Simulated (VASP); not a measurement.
VASP runs on MnAs (space group P6_3/mmc) share one base input (PBE GGA, plane waves, VASP's PBE PAW potentials (set 64)) and change the settings named in each case.

**KPOINTS**
```
Automatic mesh
0
Gamma
4 4 1
0 0 0
```

File POSCAR:
```
MnAs
1.0
  3.4822720000   0.0000000000   0.0000000000
 -1.7411360000   3.0157360000   0.0000000000
  0.0000000000   0.0000000000  11.7478850000
Mn As
4 4
direct
  0.3333330000   0.6666670000   0.1250000000
  0.6666670000   0.3333330000   0.6250000000
  0.6666670000   0.3333330000   0.8750000000
  0.3333330000   0.6666670000   0.3750000000
  0.0000000000   0.0000000000   0.0000000000
  0.0000000000   0.0000000000   0.5000000000
  0.3333330000   0.6666670000   0.7500000000
  0.6666670000   0.3333330000   0.2500000000
```

INCAR:
```
ALGO = Normal
EDIFF = 1E-6
ENCUT = 300
GGA = PE
ISIF = 2
ISMEAR = 0
ISPIN = 2
LASPH = .True.
LCHARG = .False.
LMAXMIX = 4
LORBIT = 11
LREAL = .False.
LWAVE = .False.
MAGMOM = 4*4.0 4*0.0
NELM = 100
PREC = Accurate
SIGMA = 0.136
SYSTEM = MnAs
```

POTCAR, in this order: Mn_pv As (PBE.64 set). Program: vasp_std.

Task: The input is changed, and against the base run the pressure drops by 6.13 GPa; the largest force rises by 0.087 eV/Å; the cell moment drops by 0.17 μB. What was changed between the two runs?
A. GGA_COMPAT = .FALSE., ISPIN removed, LNONCOLLINEAR = .TRUE., LSORBIT = .TRUE., MAGMOM = 0.0 0.0 4.0 0.0 0.0 4.0 0.0 0.0 4.0 0.0 0.0 4.0 0.0 0.0 0.0 0.0 0.0 0.0 0.0 0.0 0.0 0.0 0.0 0.0, program vasp_ncl
B. GGA = PS
C. KPOINTS 1×1×1 Γ-centred mesh

Result: B, GGA = PS

At this cut-off the stress carries a Pulay error, which pulls relaxed volumes low. The moments were started parallel, and other spin orders were not tried in this run.

The structure was generated: MnAs was put into an ordered model structure, which need not be its known phase. The cell was not relaxed at this level, and it may have been scaled.
